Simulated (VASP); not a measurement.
All values below come from PBEsol GGA, VASP's PBE PAW potentials (set 64) (plane waves; VASP). Each cell was relaxed at this level, without spin-orbit coupling.

Problem. Which of these comes out without a gap?
A. ZnGeP2, I-42d (122)
B. GaAs, F-43m (216)
C. LiH, Fm-3m (225)
D. Pd, Fm-3m (225)

Solution. D, Pd, Fm-3m (225). The others have gaps of 1.07 eV (ZnGeP2, I-42d (122)), 2.73 eV (LiH, Fm-3m (225)), 0.44 eV (GaAs, F-43m (216)).
